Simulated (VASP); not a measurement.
# LuBe (Pm-3m) in VASP: notebook

The runs below take LuBe through single point, relaxation of cell and atoms, with PBE.

Everything below comes from runs of VASP 6.6.1. Logs are shortened: lines on timing, memory, paths and dates and some standing lists are left out, and cuts for length are marked.

### Step 1. The cell of the first run

The structure is cubic, space group Pm-3m (No. 221). Conventional cell: a = 3.320 Å, b = 3.320 Å, c = 3.320 Å, α = 90.00°, β = 90.00°, γ = 90.00°. Lu (site symmetry m-3m) is surrounded by 8 Be at 2.88 Å. Be (site symmetry m-3m) has 8 Lu at 2.88 Å as nearest neighbours.

The cell was built by a generator and needn't be a form met in nature.

### Step 2. Single point, PBE (species swapped into the MgNi type (Pm-3m, No. 221))

INCAR reads:

```
SYSTEM = LuBe
ALGO = Fast
EDIFF = 1E-6
ENCUT = 520
GGA = PE
ISIF = 2
ISMEAR = 0
LASPH = .TRUE.
LCHARG = .FALSE.
LREAL = .FALSE.
LWAVE = .FALSE.
NBANDS = 20
NELM = 80
PREC = Accurate
SIGMA = 0.1
```

KPOINTS reads:

```
k-points
0
G
  16 16 16
  0 0 0
```

POSCAR reads:

```
LuBe
1.0
    3.3203651638      0.0000000000      0.0000000000
    0.0000000000      3.3203651638      0.0000000000
    0.0000000000      0.0000000000      3.3203651638
Lu Be
1 1
Direct
    0.0000000000      0.0000000000      0.0000000000
    0.5000000000      0.5000000000      0.5000000000
```

Potentials or basis: VASP PAW PBE potentials, release 64 (Lu, Be).

Started as:

```bash
$ cat potpaw_PBE.64/Lu/POTCAR potpaw_PBE.64/Be/POTCAR > POTCAR
$ mpirun -np 1 vasp_std > vasp.out
```

OUTCAR:

```text
SYSTEM = LuBe
   EDIFF = 1E-6
   ENCUT = 520
   GGA = PE
   ISIF = 2
   ISMEAR = 0
   LASPH = .TRUE.
   LREAL = .FALSE.
   NELM = 80
   PREC = Accurate

 ion  position               nearest neighbor table
   1  0.000  0.000  0.000-   2 2.88   2 2.88   2 2.88   2 2.88   2 2.88   2 2.88   2 2.88   2 2.88

   2  0.500  0.500  0.500-   1 2.88   1 2.88   1 2.88   1 2.88   1 2.88   1 2.88   1 2.88   1 2.88

  LATTYP: Found a simple cubic cell.
 ALAT       =     3.3203651638

  Lattice vectors:

 A1 = (   3.3203651638,   0.0000000000,   0.0000000000)
 A2 = (   0.0000000000,   3.3203651638,   0.0000000000)
 A3 = (   0.0000000000,   0.0000000000,   3.3203651638)

Analysis of symmetry for initial positions (statically):
=====================================================================
 Subroutine PRICEL returns:
 Original cell was already a primitive cell.

 Routine SETGRP: Setting up the symmetry group for a
 simple cubic supercell.

 Subroutine GETGRP returns: Found 48 space group operations
 (whereof 48 operations were pure point group operations)
 out of a pool of 48 trial point group operations.

The static configuration has the point symmetry O_h .

Analysis of symmetry for dynamics (positions and initial velocities):
=====================================================================
 Subroutine PRICEL returns:
 Original cell was already a primitive cell.

 Routine SETGRP: Setting up the symmetry group for a
 simple cubic supercell.

 Subroutine GETGRP returns: Found 48 space group operations
 (whereof 48 operations were pure point group operations)
 out of a pool of 48 trial point group operations.

The dynamic configuration has the point symmetry O_h .

 Subroutine INISYM returns: Found 48 space group operations
 (whereof 48 operations are pure point group operations),
 and found     1 'primitive' translations

----------------------------------------------------------------------------------------

                                     Primitive cell

  volume of cell :      36.6064

  direct lattice vectors                    reciprocal lattice vectors
     3.320365164  0.000000000  0.000000000     0.301171694  0.000000000  0.000000000
     0.000000000  3.320365164  0.000000000     0.000000000  0.301171694  0.000000000
     0.000000000  0.000000000  3.320365164     0.000000000  0.000000000  0.301171694

  length of vectors
     3.320365164  3.320365164  3.320365164     0.301171694  0.301171694  0.301171694

  position of ions in fractional coordinates (direct lattice)
     0.000000000  0.000000000  0.000000000
     0.500000000  0.500000000  0.500000000

  ion indices of the primitive-cell ions
   primitive index   ion index
                 1           1
                 2           2

----------------------------------------------------------------------------------------

 KPOINTS: k-points

Automatic generation of k-mesh.
 Grid dimensions read from file:
 generate k-points for:   16   16   16

 Generating k-lattice:

  Cartesian coordinates                     Fractional coordinates (reciprocal lattice)
     0.018823231  0.000000000  0.000000000     0.062500000  0.000000000  0.000000000
     0.000000000  0.018823231  0.000000000     0.000000000  0.062500000  0.000000000
     0.000000000  0.000000000  0.018823231     0.000000000  0.000000000  0.062500000

  Length of vectors
     0.018823231  0.018823231  0.018823231

  Shift w.r.t. Gamma in fractional coordinates (k-lattice)
     0.000000000  0.000000000  0.000000000

 Subroutine IBZKPT returns following result:
 ===========================================

 Found    165 irreducible k-points:

 Following reciprocal coordinates:
            Coordinates               Weight
  0.000000  0.000000  0.000000      1.000000
  0.062500  0.000000  0.000000      6.000000
  0.125000  0.000000  0.000000      6.000000
  0.187500  0.000000  0.000000      6.000000
  0.250000  0.000000  0.000000      6.000000
  0.312500  0.000000  0.000000      6.000000
[... 16 lines left out ...]
  0.437500  0.125000  0.000000     24.000000
  0.500000  0.125000  0.000000     12.000000
 [... further k-points ...]
   k-points           NKPTS =    165   k-points in BZ     NKDIM =    165   number of bands    NBANDS=     20
   number of dos      NEDOS =    301   number of ions     NIONS =      2
   total plane-waves  NPLWV =  21952
   dimension x,y,z NGX =    28 NGY =   28 NGZ =   28
   dimension x,y,z NGXF=    56 NGYF=   56 NGZF=   56
   ions per type =               1   1
   NGX,Y,Z   is equivalent  to a cutoff of  14.02, 14.02, 14.02 a.u.
   NGXF,Y,Z  is equivalent  to a cutoff of  28.04, 28.04, 28.04 a.u.
 SYSTEM =  LuBe
   PREC   = accura    normal or accurate (medium, high low for compatibility)
   ISTART =      0    job   : 0-new  1-cont  2-samecut
   ICHARG =      2    charge: 1-file 2-atom 10-const
   ISPIN  =      1    spin polarized calculation?
   LNONCOLLINEAR =      F non collinear calculations
   LSORBIT =      F    spin-orbit coupling
   LASPH  =      T    aspherical Exc in radial PAW
   ENCUT  =  520.0 eV  38.22 Ry    6.18 a.u.   6.17  6.17  6.17*2*pi/ulx,y,z
   NELM   =     80;   NELMIN=  2; NELMDL= -5     # of ELM steps
   EDIFF  = 0.1E-05   stopping-criterion for ELM
   LREAL  =      F    real-space projection
   EDIFFG = 0.1E-04   stopping-criterion for IOM
   NSW    =      0    number of steps for IOM
   IBRION =     -1    ionic relax: 0-MD 1-quasi-New 2-CG
   NFREE  =      0    steps in history (QN), initial steepest desc. (CG)
   ISIF   =      2    stress and relaxation
   ISYM   =      2    0-nonsym 1-usesym 2-fastsym
   POTIM  = 0.5000    time-step for ionic-motion
   TEBEG  =    0.0;   TEEND  =   0.0 temperature during run
   PSTRESS=    0.0 pullay stress
   NELECT =      27.0000    total number of electrons
   NUPDOWN=      -1.0000    fix difference up-down
   EMIN   =  10.00;   EMAX   =-10.00  energy-range for DOS
   EFERMI =   0.00;   METHOD = LEGACY
   ISMEAR =     0;   SIGMA  =   0.10  broadening in eV -4-tet -1-fermi 0-gaus
   EFERMI_NEDOS =   21; number of points for ismear=-14 and -15
   IALGO  =     68    algorithm
   IMIX   =      4    mixing-type and parameters
     AMIX     =   0.40;   BMIX     =  1.00
     AMIX_MAG =   1.60;   BMIX_MAG =  1.00
  volume/ion in A,a.u.               =      18.30       123.52
  Fermi-wavevector in a.u.,A,eV,Ry     =   1.479143  2.795175 29.767707  2.187865
  Thomas-Fermi vector in A             =   2.593337
   LORBIT       =      0    0 simple, 1 ext, 2 COOP (PROOUT), +10 PAW based schemes
   GGA     = PE    functional components
   LHFCALC =     F    Hartree Fock is set to
   AEXX    =    0.0000 exact exchange contribution
   IVDW    =     0    specifies the selected vdW correction
   LEPSILON=     F    determine dielectric tensor
   LRPA    =     F    only Hartree local field effects (RPA)
 non-spin polarized calculation
 RMM-DIIS sequential band-by-band and
 Gauss-broadening in eV      SIGMA  =   0.10
  energy-cutoff  :      520.00
  volume of cell :       36.61
 maximum number of plane-waves:      1021
 NGX is ok and might be reduce to    28
   NGX = 13   NGY = 13   NGZ = 13

 number of electron      26.9999988 magnetization

 Free energy of the ion-electron system (eV)
  ---------------------------------------------------
  ext. energy  EPLUGINS =         0.00000000
  ---------------------------------------------------
  free energy    TOTEN  =        -8.17399571 eV

  energy without entropy =       -8.16539455  energy(sigma->0) =       -8.16969513

 E-fermi :   2.9593     XC(G=0): -10.7980

 val. band max:        2.9529696263   @ k =   0.4375   0.3125   0.0625
 cond. band min:       2.9612404845   @ k =   0.1250   0.1250   0.0625
 fundamental gap:      0.0082708582
 Fermi energy:         2.9593414947

 k-point     1 :       0.0000    0.0000    0.0000
  band No.  band energies     occupation
      1     -52.9016      2.00000
      2     -23.4083      2.00000
      3     -23.4083      2.00000
      4     -23.4083      2.00000
      5      -4.1615      2.00000
      6      -1.6725      2.00000
[... 12 lines left out ...]
     19       8.8452      0.00000
     20       8.8452      0.00000

 k-point     2 :       0.0625    0.0000    0.0000
  band No.  band energies     occupation
      1     -52.9009      2.00000
      2     -23.4243      2.00000
      3     -23.4068      2.00000
      4     -23.4068      2.00000
      5      -4.0946      2.00000
      6      -1.6739      2.00000
[... 12 lines left out ...]
     19       9.1137      0.00000
     20       9.1137      0.00000

 k-point     3 :       0.1250    0.0000    0.0000
  band No.  band energies     occupation
      1     -52.8991      2.00000
      2     -23.4697      2.00000
      3     -23.4027      2.00000
      4     -23.4027      2.00000
      5      -3.8981      2.00000
      6      -1.6778      2.00000
[... 12 lines left out ...]
     19       9.6631      0.00000
     20       9.6631      0.00000

 k-point     4 :       0.1875    0.0000    0.0000
  band No.  band energies     occupation
      1     -52.8963      2.00000
      2     -23.5369      2.00000
      3     -23.3966      2.00000
      4     -23.3966      2.00000
      5      -3.5827      2.00000
      6      -1.6864      2.00000
[... 12 lines left out ...]
     19      10.2930      0.00000
     20      10.2930      0.00000

 k-point     5 :       0.2500    0.0000    0.0000
  band No.  band energies     occupation
      1     -52.8930      2.00000
      2     -23.6151      2.00000
      3     -23.3893      2.00000
      4     -23.3893      2.00000
      5      -3.1645      2.00000
      6      -1.6987      2.00000
[... 12 lines left out ...]
     19      10.9559      0.00000
     20      10.9570      0.00000
[... 353 lines left out ...]
      6      -1.7048      2.00000
[... 12 lines left out ...]
     19      11.0526      0.00000
     20      12.0237      0.00000

 k-point    22 :       0.3750    0.1250    0.0000
  band No.  band energies     occupation
      1     -52.8845      2.00000
      2     -23.7486      2.00000
      3     -23.4349      2.00000
      4     -23.3707      2.00000
      5      -1.8964      2.00000
      6      -1.6986      2.00000
[... 12 lines left out ...]
     19      11.5979      0.00000
     20      12.3936      0.00000

 k-point    23 :       0.4375    0.1250    0.0000
  band No.  band energies     occupation
      1     -52.8826      2.00000
      2     -23.7909      2.00000
      3     -23.4305      2.00000
      4     -23.3666      2.00000
      5      -1.7442      2.00000
      6      -1.7020      2.00000
[... 12 lines left out ...]
     19      12.2553      0.00000
     20      12.5093      0.00000

 k-point    24 :       0.5000    0.1250    0.0000
  band No.  band energies     occupation
      1     -52.8820      2.00000
      2     -23.8056      2.00000
      3     -23.4290      2.00000
      4     -23.3652      2.00000
      5      -1.7408      2.00000
      6      -1.7032      2.00000
[... 12 lines left out ...]
     19      12.3495      0.00000
     20      12.7520      0.00000

 [... further k-points ...]

------------------------ aborting loop because EDIFF is reached ----------------------------------------

  FORCE on cell =-STRESS in cart. coord.  units (eV):
  Direction    XX          YY          ZZ          XY          YZ          ZX
  --------------------------------------------------------------------------------------
  -------------------------------------------------------------------------------------
  Total        0.0419066      0.0419066      0.0419066     -0.0000000      0.0000000     -0.0000000
  in kB        1.8341533      1.8341533      1.8341533     -0.0000000      0.0000000     -0.0000000
  external PRESSURE =       1.8341533 kB  Pullay stress =       0.0000000 kB

 VOLUME and BASIS-vectors are now :
 -----------------------------------------------------------------------------
  energy-cutoff  :      520.00
  volume of cell :       36.61
      direct lattice vectors                 reciprocal lattice vectors
     3.320365164  0.000000000  0.000000000     0.301171694  0.000000000  0.000000000
     0.000000000  3.320365164  0.000000000     0.000000000  0.301171694  0.000000000
     0.000000000  0.000000000  3.320365164     0.000000000  0.000000000  0.301171694

 POSITION                                       TOTAL-FORCE (eV/Angst)
 -----------------------------------------------------------------------------------
      0.00000      0.00000      0.00000         0.000000      0.000000      0.000000
      1.66018      1.66018      1.66018         0.000000      0.000000      0.000000
 -----------------------------------------------------------------------------------
    total drift:                               -0.000000     -0.000000     -0.000000

  FREE ENERGIE OF THE ION-ELECTRON SYSTEM (eV)
  ---------------------------------------------------
  free  energy   TOTEN  =        -8.1739957104 eV

  energy  without entropy=       -8.1653945545  energy(sigma->0) =       -8.16969513
```

Wall time 2.3 min (1 thread of Intel Xeon Platinum 8488C (Sapphire Rapids), shared host); peak memory 0.26 GiB.

What came out:

```
Free energy            : -8.1740 eV
Pressure               : 0.2 GPa
Band gap on the k mesh : none (metal or under the smearing width)
```

### Step 3. Relaxation of cell and atoms, PBE (species swapped into the MgNi type (Pm-3m, No. 221))

INCAR reads:

```
SYSTEM = LuBe
PREC     = Accurate       ! precision mode
ENCUT    = 600            ! plane-wave cutoff, eV
EDIFF    = 1E-6           ! SCF threshold, eV
ISMEAR   = 0              ! smearing method
SIGMA    = 0.1            ! smearing width, eV
LREAL    = .FALSE.        ! projectors in reciprocal space
LASPH    = .TRUE.         ! aspherical terms in the spheres
NELM     = 80             ! most SCF steps
ALGO     = Fast           ! electronic algorithm
ISIF     = 3              ! what is computed and relaxed
LWAVE    = .FALSE.        ! write WAVECAR
LCHARG   = .FALSE.        ! write CHGCAR
GGA      = PE             ! functional
IBRION   = 2              ! ionic algorithm
NSW      = 100            ! ionic steps
EDIFFG   = -0.01          ! ionic threshold
```

KPOINTS reads:

```
regular mesh
0
G
  16 16 16
  0 0 0
```

POSCAR reads:

```
LuBe
1.0
    3.3162176694      0.0000000000      0.0000000000
    0.0000000000      3.3162176694      0.0000000000
    0.0000000000      0.0000000000      3.3162176694
Lu Be
1 1
Direct
    0.0000000000      0.0000000000      0.0000000000
    0.5000000000      0.5000000000      0.5000000000
```

Potentials or basis: VASP PAW PBE potentials, release 64 (Lu, Be).

Started as:

```bash
$ cat potpaw_PBE.64/Lu/POTCAR potpaw_PBE.64/Be/POTCAR > POTCAR
$ mpirun -np 1 vasp_std > vasp.out
```

Run time: 4.3 min. Hardware: 1 thread of Intel Xeon Platinum 8488C (Sapphire Rapids), shared host; peak memory 0.29 GiB.

It converged, with:

- Free energy: -8.1745 eV
- Relaxed volume: 18.39 Å³/atom
- Relaxed cell: a = 3.326 Å, b = 3.326 Å, c = 3.326 Å, α = 90.00°, β = 90.00°, γ = 90.00°
- Space group after relaxing (to 0.05 Å): Pm-3m (No. 221)
- Energy gained by relaxing: 0.2 meV/atom
- Ionic steps: 2
- Pressure after relaxing: 0.1 GPa
- Band gap on the k mesh: none (metal or under the smearing width)

The path:
```csv
step,energy change (eV),largest force (eV/Å),pressure (GPa),volume (Å³)
1,0.0000,0.0000,0.52,36.47
2,-0.0004,0.0000,0.08,36.78
```

Final structure:
```
CELL_PARAMETERS angstrom
3.32570 0.00000 0.00000
0.00000 3.32570 0.00000
0.00000 0.00000 3.32570
ATOMIC_POSITIONS crystal
Lu 0.00000 0.00000 0.00000
Be 0.50000 0.50000 0.50000
```

Levels at points of the mesh, in eV from the Fermi level:
```csv
k point,band 11,band 12,band 13,band 14,band 15,band 16,band 17
"(0.00, 0.00, 0.00)",-4.63,-4.60,0.03,0.03,4.42,4.42,4.42
"(0.50, 0.00, 0.00)",-4.58,-4.11,-3.09,1.01,1.80,1.80,6.69
"(0.50, 0.50, 0.00)",-4.58,-3.31,-0.29,-0.29,-0.15,3.66,3.67
"(0.50, 0.50, 0.50)",-4.60,-2.10,-2.10,-2.10,1.88,5.95,5.95
```

The run has no spin-orbit coupling, so splittings on Lu are missing.

(Part 1 of 2 ends here.)
